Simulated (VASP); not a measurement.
Calculation: LDA (Ceperley-Alder, Perdew-Zunger), VASP's LDA PAW potentials (set 64) (plane waves; VASP).

VASP input:

File POSCAR:
```
AlB2
1.0
  1.4857388410  -2.5733747119   0.0000000000
  1.4857388410   2.5733747119   0.0000000000
  0.0000000000   0.0000000000   3.2400775586
Al B
1 2
Cart
  1.4857388410  -2.5733747119   0.0000000000
  1.4857388410   0.8577932862   1.6200387793
  1.4857388410  -0.8577932862   1.6200387793
```

INCAR:
```
SYSTEM = AlB2
PREC = Accurate; ENCUT = 620; LREAL = .FALSE.
LASPH = .TRUE.
EDIFF = 1E-6; NELM = 100; ALGO = Normal
ISMEAR = 1; SIGMA = 0.1
IBRION = 2; NSW = 40; ISIF = 3
EDIFFG = -0.02
LWAVE = .FALSE.; LCHARG = .FALSE.
```

KPOINTS:
```
Automatic mesh
0
Gamma
 12 12 9
0 0 0
```

POTCAR, in this order: Al B (LDA.64 set). Program: vasp_std.

What VASP printed:

**OSZICAR**
```
       N       E                     dE             d eps       ncg     rms          rms(c)
DAV:   1     0.928405226602E+01    0.92841E+01   -0.43334E+03  1544   0.102E+03
DAV:   2    -0.207063098499E+02   -0.29990E+02   -0.29028E+02  2072   0.142E+02
DAV:   3    -0.211525503929E+02   -0.44624E+00   -0.44152E+00  2096   0.197E+01
DAV:   4    -0.211537868670E+02   -0.12365E-02   -0.12358E-02  2384   0.820E-01
DAV:   5    -0.211537876375E+02   -0.77045E-06   -0.77029E-06  2096   0.147E-02    0.562E+00
DAV:   6    -0.195768204459E+02    0.15770E+01   -0.35502E+00  1784   0.112E+01    0.239E+00
DAV:   7    -0.193522779723E+02    0.22454E+00   -0.11254E+00  2024   0.629E+00    0.764E-01
DAV:   8    -0.193484121110E+02    0.38659E-02   -0.23851E-02  1752   0.154E+00    0.197E-01
DAV:   9    -0.193476549532E+02    0.75716E-03   -0.39889E-03  1872   0.381E-01    0.563E-02
DAV:  10    -0.193476551506E+02   -0.19739E-06   -0.66223E-05  2032   0.811E-02    0.271E-02
DAV:  11    -0.193476551499E+02    0.67473E-09   -0.11357E-06  2032   0.102E-02
   1 F= -.19347655E+02 E0= -.19347660E+02  d E =-.193477E+02
```

OUTCAR:
```
------------------------ aborting loop because EDIFF is reached ----------------------------------------
  FORCE on cell =-STRESS in cart. coord.  units (eV):
  Direction    XX          YY          ZZ          XY          YZ          ZX
  --------------------------------------------------------------------------------------
  Total        0.0511937      0.0511936     -0.0398624     -0.0000000      0.0000000      0.0000000
  in kB        3.3105168      3.3105156     -2.5777615     -0.0000000      0.0000000      0.0000000
  external PRESSURE =       1.3477570 kB  Pullay stress =       0.0000000 kB
  volume of cell :       24.78
      direct lattice vectors                 reciprocal lattice vectors
     1.485738841 -2.573374712  0.000000000     0.336532899 -0.194297394  0.000000000
     1.485738841  2.573374712  0.000000000     0.336532899  0.194297394  0.000000000
     0.000000000  0.000000000  3.240077559     0.000000000  0.000000000  0.308634587
 POSITION                                       TOTAL-FORCE (eV/Angst)
 -----------------------------------------------------------------------------------
      0.00000      0.00000      0.00000        -0.000000     -0.000000      0.000000
      1.48574      0.85779      1.62004        -0.000000     -0.000000      0.000000
      1.48574     -0.85779      1.62004         0.000000      0.000000      0.000000
 -----------------------------------------------------------------------------------
    total drift:                                0.000000     -0.000000      0.000000
  FREE ENERGIE OF THE ION-ELECTRON SYSTEM (eV)
  ---------------------------------------------------
  free  energy   TOTEN  =       -19.3476551499 eV

  energy  without entropy=      -19.3476702212  energy(sigma->0) =      -19.34766017

 reached required accuracy - stopping structural energy minimisation
```
(Selected blocks of OUTCAR.)

### OUTCAR
```
 val. band max:       10.3200168358   @ k =   0.2500   0.2500   0.4444

 cond. band min:      10.4002140162   @ k =   0.3333   0.2500   0.1111


 Fermi energy:        10.3860666170

 k-point     1 :       0.0000    0.0000    0.0000
  band No.  band energies     occupation
      1      -5.5617      2.00000
      2       5.0528      2.00000
      3       8.7447      2.00000
      4       8.7448      2.00000
      5       9.7573      2.00000
      6      13.8304      0.00000
      7      13.8304      0.00000
      8      17.7549      0.00000

 k-point     2 :       0.0833    0.0000    0.0000
  band No.  band energies     occupation
      1      -5.4298      2.00000
      2       5.1877      2.00000
      3       8.0141      2.00000
      4       8.3523      2.00000
      5       9.8612      2.00000
      6      13.7631      0.00000
      7      14.4786      0.00000
      8      17.9198      0.00000

 k-point     3 :       0.1667    0.0000    0.0000
  band No.  band energies     occupation
      1      -5.0352      2.00000
      2       5.5905      2.00000
      3       6.3459      2.00000
      4       7.5522      2.00000
      5      10.1937      2.02027
      6      13.4620      0.00000
      7      16.0271      0.00000
      8      17.9146      0.00000

 k-point     4 :       0.2500   -0.0000    0.0000
  band No.  band energies     occupation
      1      -4.3811      2.00000
      2       4.4008      2.00000
      3       6.2537      2.00000
      4       6.7639      2.00000
      5      10.7281     -0.00001
      6      13.0620      0.00000
      7      16.0480      0.00000
      8      17.8003      0.00000

 k-point     5 :       0.3333   -0.0000    0.0000
  band No.  band energies     occupation
      1      -3.4730      2.00000
      2       2.4722      2.00000
      3       6.1500      2.00000
      4       7.1545      2.00000
      5      11.3651     -0.00000
      6      12.8160      0.00000
      7      14.0808      0.00000
...
```

The compound is AlB2 in the AlB2 type structure. It was relaxed first. The electron count is odd and the run is not spin-polarised, which forces a metal.
